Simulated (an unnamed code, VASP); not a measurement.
**H9C23N2: VASP beside the unnamed code**

Aim: how closely do two programs agree when they are given the same cell, functional and k mesh? The cell is taken from a series of runs on this material, whose earlier steps may have relaxed, scaled, displaced or heated it; both programs get it as it stands.

Program: the unnamed code. Level of theory: plane waves, with VASP 6.6.1 beside it; single point at PBE. Results are calculated unless marked as measured.

## Step 1: The starting structure

The cell holds 34 atoms: 9 H, 2 N and 23 C. Its edges and angles: a = 5.044 Å, b = 5.044 Å, c = 21.664 Å, α = 90.0°, β = 90.0°, γ = 60.0°. It derives from C. As first built, before any earlier steps moved the atoms (in the runner's words): kind terminated face; group NH2; share_of_top_atoms 0.25; rest H; oxygen_in_back_bonds 0; lower_face H. Vacuum lies along c.

## Step 2: VASP: single point, PBE

With cell and atoms fixed, the geometry can't cause a difference; cores, projectors, grids and the points listed under the comparison can.

Lines of VASP's logs that name or quote its potential files are left out.

Input file INCAR:

```
SYSTEM = H9C23N2
PREC = Accurate
ENCUT = 520
EDIFF = 1E-06
NELM = 120
ISMEAR = -1
SIGMA = 0.02
LREAL = Auto
ALGO = Normal
GGA = PE
NBANDS = 80
LORBIT = 11
LWAVE = .FALSE.
LCHARG = .FALSE.
ISIF = 2
LDIPOL = .TRUE.
IDIPOL = 3
DIPOL = 0.5 0.5 0.493
LVHAR = .TRUE.
LASPH = .TRUE.
GGA_COMPAT = .FALSE.
NELMDL = -8
KPAR = 4
```

Input file POSCAR:

```
H9C23N2
1.0
    5.0444997770      0.0000000000      0.0000000000
    2.5222498885      4.3686649563      0.0000000000
    0.0000000000      0.0000000000     21.6636689229
H N C
9 2 23
Direct
    0.1159760382      0.0891292305      0.6755632773
    0.7948947314      0.0891292305      0.6755632773
    0.5013420124      0.9973159754      0.6380537705
    0.0004231514      0.5041500080      0.6380806533
    0.4954268408      0.5041500080      0.6380806533
    0.0000000001      0.0000000000      0.3231216290
    0.5000000000      0.0000000000      0.3231216290
    0.0000000001      0.5000000000      0.3231216290
    0.5000000000      0.5000000000      0.3231216290
    0.0109837726      0.9780324549      0.6578005088
    0.8334707870      0.3330584261      0.5649750358
    0.0006112277      0.9987775447      0.5895892522
    0.5001803202      0.9996393598      0.5870464613
    0.0001640749      0.4993059563      0.5872105141
    0.5005299690      0.4993059563      0.5872105141
    0.3333934910      0.3332130181      0.5645400619
    0.8339420048      0.8325173507      0.5649835511
    0.3335406446      0.8325173507      0.5649835511
    0.8338167338      0.3323665326      0.4933249981
    0.3334520942      0.3330958116      0.4930828511
    0.8338470336      0.8337874866      0.4933287555
    0.3323654798      0.8337874866      0.4933287555
    0.1665808580      0.1666050259      0.4694222471
    0.6668141162      0.1666050259      0.4694222471
    0.1666680492      0.6666639016      0.4694554058
    0.6667004160      0.6665991682      0.4696921783
    0.1666666666      0.1666666670      0.3981251810
    0.6666666666      0.1666666670      0.3981251810
    0.1666666666      0.6666666670      0.3981251810
    0.6666666666      0.6666666670      0.3981251810
    0.0000000001      0.0000000000      0.3743594880
    0.5000000000      0.0000000000      0.3743594880
    0.0000000001      0.5000000000      0.3743594880
    0.5000000000      0.5000000000      0.3743594880
```

Input file KPOINTS:

```
Automatic mesh
0
Gamma
6 6 1
0 0 0
```

PAW data sets: H, N and C (PBE family, release 64).

The run is started by

```console
mpirun -np 4 vasp_std
```

Numbers of over 12 decimals in the logs are rounded to 6 here.

The log of the run:

```text
[banner, memory and clock lines left out]
running    4 mpi-ranks, on    1 nodes
[...]
LDA part: xc-table for (Slater+PW92), standard interpolation
 POSCAR, INCAR and KPOINTS ok, starting setup
[...]
entering main loop
       N       E                     dE             d eps       ncg     rms          rms(c)
DAV:   1     0.781380681367E+03    0.78138E+03   -0.50038E+04  2096   0.119E+03
DAV:   2    -0.167600157899E+03   -0.94898E+03   -0.90025E+03  2904   0.287E+02
DAV:   3    -0.264959296510E+03   -0.97359E+02   -0.96348E+02  2632   0.925E+01
DAV:   4    -0.267612963726E+03   -0.26537E+01   -0.26374E+01  2904   0.171E+01
[...]
DAV:  27    -0.254749711949E+03   -0.17344E-04   -0.11926E-05  2088   0.562E-03    0.254E-03
DAV:  28    -0.254749717788E+03   -0.58384E-05   -0.40080E-06  1944   0.600E-03    0.113E-03
DAV:  29    -0.254749718509E+03   -0.72091E-06   -0.26511E-06  2024   0.227E-03
   1 F= -.25474972E+03 E0= -.25474344E+03  d E =-.125633E-01
```

From OUTCAR (step 2):

```text
  Total        3.5520173      2.7614867     -1.0817212      0.0000000     -0.3420798      0.0000000
  in kB       11.9202893      9.2673312     -3.6301708      0.0000000     -1.1479929      0.0000000
  external PRESSURE =       5.8524832 kB  Pullay stress =       0.0000000 kB

 POSITION                                       TOTAL-FORCE (eV/Angst)
 -----------------------------------------------------------------------------------
      0.80985      0.38938     14.63518         0.441456      0.018809      0.483252
      4.23465      0.38938     14.63518        -0.441456      0.018809      0.483252
      5.04450      4.35694     13.82259         0.000000      0.095625      0.251276
      1.27373      2.20246     13.82317        -0.282367     -0.219059      0.154884
      3.77077      2.20246     13.82317         0.282367     -0.219059      0.154884
      0.00000      0.00000      7.00000         0.000000      0.007496      0.105821
      2.52225      0.00000      7.00000         0.000000     -0.001887      0.095709
      1.26112      2.18433      7.00000        -0.009374     -0.002114      0.098831
      3.78337      2.18433      7.00000         0.009374     -0.002114      0.098831
      2.52225      4.27270     14.25037        -0.000000      0.329823     -1.510645
      5.04450      1.45502     12.23943        -0.000000      0.364254     -0.433590
      2.52225      4.36332     12.77267         0.000000     -2.004864      1.374248
      5.04450      4.36709     12.71758         0.000000     -0.239407      0.003783
      1.26020      2.18130     12.72113         1.147864      0.768972      0.312526
[...]
-----------------------------------------------------------------------------------
    total drift:                               -0.000002     -0.006746     -0.033420

  FREE ENERGIE OF THE ION-ELECTRON SYSTEM (eV)
  ---------------------------------------------------
  free  energy   TOTEN  =      -254.7497185088 eV

  energy  without entropy=     -254.7371552363  energy(sigma->0) =     -254.74343687

[... 3 further parts left out ...]
[key lines of the parts left out:]
E-fermi :   3.0133
```

This run has no spin polarisation. Its electron count is odd, so without a moment it is a metal by construction.

## Step 3: unnamed code: single point, PBE

The unnamed code runs on its PAW soft_1 files.

The same cell, functional, mesh and smearing now go to the unnamed code, which takes its cutoff from its data sets.

Input file input.yaml:

```yaml
crystal:
  lattice:
    - [5.044499777, 0.0, 0.0]
    - [2.5222498885, 4.3686649563, 0.0]
    - [0.0, 0.0, 21.6636689229]
  atoms:
    - { symbol: H, position: [0.1159760381, 0.0891292305, 0.6755632773] }
    - { symbol: H, position: [0.7948947313, 0.0891292305, 0.6755632773] }
    - { symbol: "N", position: [0.0109837726, -0.0219675451, 0.6578005088] }
    - { symbol: H, position: [0.5013420123, -0.0026840246, 0.6380537705] }
    - { symbol: H, position: [0.0004231513, 0.504150008, 0.6380806533] }
    - { symbol: H, position: [0.4954268407, 0.504150008, 0.6380806533] }
    - { symbol: C, position: [0.0006112276, -0.0012224553, 0.5895892522] }
    - { symbol: C, position: [0.5001803201, -0.0003606402, 0.5870464613] }
    - { symbol: C, position: [0.0001640748, 0.4993059563, 0.5872105141] }
    - { symbol: C, position: [0.5005299689, 0.4993059563, 0.5872105141] }
    - { symbol: "N", position: [0.833470787, 0.3330584261, 0.5649750358] }
    - { symbol: C, position: [0.333393491, 0.3332130181, 0.5645400619] }
    - { symbol: C, position: [0.8339420047, 0.8325173507, 0.5649835511] }
    - { symbol: C, position: [0.3335406446, 0.8325173507, 0.5649835511] }
    - { symbol: C, position: [0.8338167337, 0.3323665326, 0.4933249981] }
    - { symbol: C, position: [0.3334520942, 0.3330958116, 0.4930828511] }
    - { symbol: C, position: [0.8338470336, 0.8337874866, 0.4933287555] }
    - { symbol: C, position: [0.3323654798, 0.8337874866, 0.4933287555] }
    - { symbol: C, position: [0.166580858, 0.1666050259, 0.4694222471] }
    - { symbol: C, position: [0.6668141161, 0.1666050259, 0.4694222471] }
    - { symbol: C, position: [0.1666680492, 0.6666639016, 0.4694554058] }
    - { symbol: C, position: [0.6667004159, 0.6665991682, 0.4696921783] }
    - { symbol: C, position: [0.1666666665, 0.166666667, 0.398125181] }
    - { symbol: C, position: [0.6666666665, 0.166666667, 0.398125181] }
    - { symbol: C, position: [0.1666666665, 0.666666667, 0.398125181] }
    - { symbol: C, position: [0.6666666665, 0.666666667, 0.398125181] }
    - { symbol: C, position: [0.0, 0.0, 0.374359488] }
    - { symbol: C, position: [0.5, 0.0, 0.374359488] }
    - { symbol: C, position: [0.0, 0.5, 0.374359488] }
    - { symbol: C, position: [0.5, 0.5, 0.374359488] }
    - { symbol: H, position: [0.0, 0.0, 0.323121629] }
    - { symbol: H, position: [0.5, 0.0, 0.323121629] }
    - { symbol: H, position: [0.0, 0.5, 0.323121629] }
    - { symbol: H, position: [0.5, 0.5, 0.323121629] }
kpoints:
  mp_grid: { grid: [6, 6, 1] }
scf:
  occupations: { method: fermi_dirac, width: 0.02 }
  n_extra_bands: 26
hamiltonian:
  xc: pbe
  pseudopotentials: { kind: paw, paw: { folder: soft_1 } }
output:
  forces: true
  write_potential: true
  volumetric_format: []
efield:
  axis: 3
  dipole_correction: true
```

The run is started by

```console
dft run input.yaml --threads 4 --pin off --max-ram 11264MiB --backend cpu --events-out ev --progress --plain --runs-dir out
```

The log of the run:

```text
scf.n_extra_bands = 26 over 56 filled bands (N_el = 111.0): the run solves 82 bands
Engine: dft, x86_64-unknown-linux-gnu
Pseudopotentials: kind: paw
Pseudopotential: H, paw, valence charge 1, recommended cutoff 420 eV (normal), soft_1/H.paw
Pseudopotential: N, paw, valence charge 5, recommended cutoff 420 eV (normal), soft_1/N.paw
Pseudopotential: C, paw, valence charge 4, recommended cutoff 420 eV (normal), soft_1/C.paw
Functional definition: PBE
  parameter kappa = 0.804
  parameter beta = 0.066725
  exchange = pbe_x(kappa = kappa, mu = beta*pi^2/3)
  correlation = pbe_c(beta = beta)
Crystal: 34 atoms, lattice volume = 477.418 Å³
Basis set: ecut = 420 eV, 9415 PW (Γ), exchange–correlation on 72×72×300 points (8 copies of the dense FFT grid, shifted against one another)
Bands: 82, of which v1, the nominal top of the filled ones, is band 56 counted from 1 (55 counted from 0)
Symmetry: 2 space group operations
Space group: Cm (ITA 8), of the structure as read, at distance tolerance 7.8e-5 Å
k-points: 13 of 36 (time reversal used)
Non-local potential: H, projectors of the file, l = 0: 2, l = 1: 1
Non-local potential: N, projectors of the file, l = 0: 2, l = 1: 2, l = 2: 1
Non-local potential: C, projectors of the file, l = 0: 2, l = 1: 2, l = 2: 1
PAW form: soft (Blöchl's): semilocal exchange-correlation on the pseudo side does not see the compensation charge
PAW one-centre angular grid: H, 110 points (default); XC on 64 Gauss nodes
PAW one-centre angular grid: N, 110 points (default); XC on 64 Gauss nodes
PAW one-centre angular grid: C, 110 points (default); XC on 64 Gauss nodes
Initial density: superposition of atomic densities (neutral atoms: chi_scale 0, normalization atom)
Initial wavefunctions: pseudopotential atomic-orbital guess
Functional: x = pbe(κ = 0.804, μ = 0.219515), c = pbe(β = 0.066725)
SCF iter   1: F=—  HF=-6689.508865 eV  |F-HF|=—  |Δ(HF+E_count)|=         —  Δρ=8.96e-2  dr2=3.73e1  ethr=3.10e-3  p=-0.000 e·Å  D=-5.86e-7 V/Å  ΔV_dip=0.00 eV  dr2_dipole=1.48e-1  V_vac-E_F(+/−)=3.97/3.97 eV  ⟨swp⟩=8.8  Hψ=6653  notcnv=0  defer=107
efield: sawtooth ramp at fractional position 0.9493 (placed from the atoms, in the widest stretch of the axis that holds none; the zero of the levels goes with the place), width 0.1000; the density the first Hamiltonian is built on has a dipole p = -0.000 e·Å; the dipole correction subtracts the counter field D = -5.86e-7 V/Å, which shifts the + side's vacuum level by +0.00 eV against the − side's; the planar-averaged density in the ramp window peaks in size at 5.0e-6 e/Å³
preconditioner: auto → LDOS  [insulator: Δε(μ)=0.103 eV  Ē_g=16.706 eV  σ=0.020 eV  W_gap=0.62  n_scr=80 (ndim 8)  ℏωp=17.9 eV  f_vac=0.546  D(μ)=4.24/eV (n_scr^D=8)  ε∞_Penn≈2.1  β→1.0]
SCF iter   2: F=—  HF=-6681.535016 eV  |F-HF|=—  |Δ(HF+E_count)|=    7.97e0  Δρ=4.21e-2  dr2=2.31e1  ethr=3.10e-3  p=-0.244 e·Å  D=-9.23e-2 V/Å  ΔV_dip=2.00 eV  dr2_dipole=1.25e1  V_vac-E_F(+/−)=2.05/0.05 eV  ⟨swp⟩=13.3  Hψ=5210  notcnv=0  defer=250
SCF iter   3: F=—  HF=-6689.095297 eV  |F-HF|=—  |Δ(HF+E_count)|=    7.56e0  Δρ=4.34e-2  dr2=2.06e2  ethr=3.10e-3  p=0.779 e·Å  D=2.95e-1 V/Å  ΔV_dip=-6.40 eV  dr2_dipole=1.07e2  V_vac-E_F(+/−)=1.84/8.39 eV  ⟨swp⟩=11.9  Hψ=4276  notcnv=0  defer=266  recentre
SCF iter   4: F=—  HF=-6678.766566 eV  |F-HF|=—  |Δ(HF+E_count)|=    1.03e1  Δρ=1.61e-2  dr2=3.85e0  ethr=3.10e-3  p=0.619 e·Å  D=2.35e-1 V/Å  ΔV_dip=-5.08 eV  dr2_dipole=3.54e0  V_vac-E_F(+/−)=1.14/6.19 eV  ⟨swp⟩=9.4  Hψ=3194  notcnv=0  defer=265
SCF iter   5: F=—  HF=-6678.114242 eV  |F-HF|=—  |Δ(HF+E_count)|=   6.52e-1  Δρ=8.20e-3  dr2=1.72e0  ethr=3.10e-3  p=0.374 e·Å  D=1.42e-1 V/Å  ΔV_dip=-3.07 eV  dr2_dipole=1.99e0  V_vac-E_F(+/−)=1.39/4.45 eV  ⟨swp⟩=5.7  Hψ=1521  notcnv=0  defer=260
SCF iter   6: F=—  HF=-6677.920761 eV  |F-HF|=—  |Δ(HF+E_count)|=   1.93e-1  Δρ=5.47e-3  dr2=9.14e-1  ethr=1.55e-3  p=0.164 e·Å  D=6.21e-2 V/Å  ΔV_dip=-1.34 eV  dr2_dipole=9.97e-1  V_vac-E_F(+/−)=1.73/3.06 eV  ⟨swp⟩=5.8  Hψ=1663  notcnv=0  defer=264
SCF iter   7: F=—  HF=-6677.844915 eV  |F-HF|=—  |Δ(HF+E_count)|=   7.58e-2  Δρ=2.88e-3  dr2=8.06e-1  ethr=8.23e-4  p=-0.019 e·Å  D=-7.35e-3 V/Å  ΔV_dip=0.16 eV  dr2_dipole=6.07e-1  V_vac-E_F(+/−)=1.97/1.80 eV  ⟨swp⟩=6.7  Hψ=1763  notcnv=0  defer=255
SCF iter   8: F=—  HF=-6677.801905 eV  |F-HF|=—  |Δ(HF+E_count)|=   4.30e-2  Δρ=2.48e-3  dr2=1.80e-1  ethr=7.26e-4  p=0.034 e·Å  D=1.28e-2 V/Å  ΔV_dip=-0.28 eV  dr2_dipole=1.61e-1  V_vac-E_F(+/−)=2.13/2.40 eV  ⟨swp⟩=6.5  Hψ=1586  notcnv=0  defer=254
SCF iter   9: F=—  HF=-6677.804208 eV  |F-HF|=—  |Δ(HF+E_count)|=   2.30e-3  Δρ=1.85e-3  dr2=2.10e-1  ethr=1.62e-4  p=0.023 e·Å  D=8.79e-3 V/Å  ΔV_dip=-0.19 eV  dr2_dipole=2.26e-1  V_vac-E_F(+/−)=2.24/2.42 eV  ⟨swp⟩=4.0  Hψ=1260  notcnv=0  defer=252
[...]
SCF 1 converged in 22 iterations: F = -6677.796176 eV  dr2 = 2.74e-8
  greatest PAW one-centre occupation: 0.807 electrons in one spin orbital (limit 2), on the N atom at site 2 (counted from 0), in its partial waves of l = 0
WARN: The output density's exchange-correlation potential varies sharply where the density is thin. Do not read a vacuum level from v_tot or v_xc, or from such a field of the output density. On a cell that repeats whose density bears no net charge and no dipole along the vacuum's axis use v_es (v_loc + v_h of the components); under efield.dipole_correction with no amplitude use v_es + v_field, which holds any externa [...]
SCF converged after 22 iterations
Free energy (F): -6677.796176 eV
Harris-Foulkes:  -6677.796176 eV  (|F-HF|=2.59e-8)
Internal energy: -6677.783565 eV  (E = F + TS)
E sigma→0 (E₀):  -6677.789870 eV
Entropy (-TS):   -0.012611 eV (-0.371 meV/atom)
Fermi energy:    4.132705 eV
Dipole field:    D = -0.019621 V/Å  (p = -0.051768 e·Å, saw-weighted, corrected)
Work function:   Φ+ = 2.5638 eV   Φ− = 2.1368 eV (in doubt: plateau slope 1.6e-2 eV/Å)
Levels:          The Fermi level and band energies are counted from a zero that moves with the ramp; work functions are not
Vacuum region:   at the solve's end the planar-averaged density reaches 1.25e-4 e/Å³ inside the ramp window [0.9032, 0.0955] (bound 1e-5 e/Å³)
--- Per-component energies (eV) ---
  E_band       = -956.301181
  E_kinetic    = 2441.500355
  E_local      = -83463.792742  (includes V_loc(G=0)·N_el)
  E_nonlocal   = 603.573207
  E_hartree    = 40645.201886
  E_xc         = -1292.117650
  E_vxc        = -1603.351009  (∫ρ·V_xc dr)
  E_paw        = -2560.607762  (= ΣΔE_a)
  E_vpaw       = -224.277787  (= ΣTr[D̂ρ^β])
  E_aug_tail   = -0.007251  (compensation charges beyond the density's cutoff)
  E_efield     = 0.000508  (sawtooth field / dipole correction)
  E_vefield    = -0.342889  (∫n·V_field dr)
  E_ewald      = 36948.465883
  E_smearing   = -0.012611  (= −TS)
  E_closure    = -0.000000  (closes the sum)
  Σ components = -6677.796176   (vs F -6677.796176, Δ=0.00e0)
--- Forces (eV/Å), atoms counted from 1 ---
  atom   1  H      0.44079662     0.03943369     0.47673863
  atom   2  H     -0.44079662     0.03943369     0.47673863
  atom   3  N      0.00000000     0.28055274    -1.55487219
  atom   4  H      0.00000000     0.09619903     0.22593016
  atom   5  H     -0.28330134    -0.22076333     0.13179135
  atom   6  H      0.28330134    -0.22076333     0.13179135
  atom   7  C      0.00000000    -1.99348905     1.40212834
  atom   8  C      0.00000000    -0.24025758     0.01778412
  atom   9  C      1.14522760     0.76920996     0.31988002
  atom  10  C     -1.14522760     0.76920996     0.31988002
  atom  11  N      0.00000000     0.37046680    -0.43356023
  atom  12  C      0.00000000    -0.38228909    -0.40858402
  atom  13  C     -0.33873969     0.31528431    -0.56293331
  atom  14  C      0.33873969     0.31528431    -0.56293331
  atom  15  C      0.00000000     0.01146986    -0.99281516
  atom  16  C      0.00000000     0.08128237     0.01784024
  atom  17  C      0.05741921    -0.02708895     0.01003275
  atom  18  C     -0.05741921    -0.02708895     0.01003275
  atom  19  C      0.08267029    -0.05295675     0.43570945
  atom  20  C     -0.08267029    -0.05295675     0.43570945
  atom  21  C      0.00000000    -0.00104913    -0.06917713
  atom  22  C      0.00000000     0.13000437     0.35529324
  atom  23  C     -0.19351991     0.09982953    -0.95534309
  atom  24  C      0.19351991     0.09982953    -0.95534309
  atom  25  C      0.00000000     0.00670773    -0.88691129
  atom  26  C      0.00000000    -0.20671870    -0.83940862
  atom  27  C      0.00000000    -0.04109774     0.66649188
  atom  28  C      0.00000000     0.00214508     0.90948006
  atom  29  C      0.04165546     0.01986275     0.69365629
  atom  30  C     -0.04165546     0.01986275     0.69365629
  atom  31  H      0.00000000     0.00727087     0.12882439
  atom  32  H      0.00000000    -0.00209526     0.11843015
  atom  33  H     -0.00933203    -0.00236793     0.12202752
  atom  34  H      0.00933203    -0.00236793     0.12202752
  max |Σ_I F_I| component: 1.11e-5 eV/Å
--- Band table (eV; the first three rows and the last of 13) ---
  k-point 0: bands = [... 52 lower, -1.4458, -0.1483, -0.1412, 3.6391, 3.7620, 3.9922, 5.0811, 5.1308, ... 22 higher]
  k-point 1: bands = [... 52 lower, -1.6522, -0.8539, -0.4177, 3.8372, 4.0649, 4.1526, 5.1713, 5.5867, ... 22 higher]
  k-point 2: bands = [... 52 lower, -1.9159, -1.5887, -1.0844, 4.1240, 4.4794, 4.6155, 5.1535, 5.6789, ... 22 higher]
  k-point 12: bands = [... 52 lower, -2.2609, -1.7814, -1.5280, 4.7479, 5.0073, 5.1804, 5.4611, 5.6385, ... 22 higher]
```

Run time: 24 s. Hardware: 4 threads of Intel Xeon Platinum 8375C at 2.90GHz (Ice Lake), shared host; peak memory 1.3 GiB.

## Step 4: Side by side

Known differences besides the potentials themselves: the cutoff is 420 eV in the unnamed code and 520 eV in VASP (PREC = Accurate, projectors in real space). Total energies have different zeros and are not compared.

The two programs side by side:

```
                                   quantity  unnamed  VASP  difference
 work function, lower of the two faces (eV)    2.13  2.14       -0.01
work function, higher of the two faces (eV)    2.56  2.56        0.00
```

Forces on 8 of the 34 atoms, those with the largest forces and the largest differences (eV/Å; atoms numbered as in POSCAR):

```
atom        unnamed x, y, z           VASP x, y, z
  H3    0.000, 0.096, 0.226    0.000, 0.096, 0.251
 N10   0.000, 0.281, -1.555   0.000, 0.330, -1.511
 C12   0.000, -1.993, 1.402   0.000, -2.005, 1.374
 C14    1.145, 0.769, 0.320    1.148, 0.769, 0.313
 C15   -1.145, 0.769, 0.320   -1.148, 0.769, 0.313
 C19   0.000, 0.011, -0.993   0.000, 0.011, -0.999
 C27  -0.194, 0.100, -0.955  -0.194, 0.100, -0.954
 C28   0.194, 0.100, -0.955   0.194, 0.100, -0.954
```

The forces differ by 10 meV/Å r.m.s., which is 2.2 % of the r.m.s. force of 0.47 eV/Å (both taken over all components).

(Continued in part 2 of 2.)

[Lines on the potential files, build, host, timing and source positions are cut from VASP's logs without a mark.]

[Logs are printed without paths, hosts, clocks, repeated set-up lines and the standing remarks that a program may print on its own settings, such as how far it seeks lower states.]

[Hosts, paths, dates, database ids (printed as entryN), source tags and the programs' standing remarks are cut or masked in the printed files.]
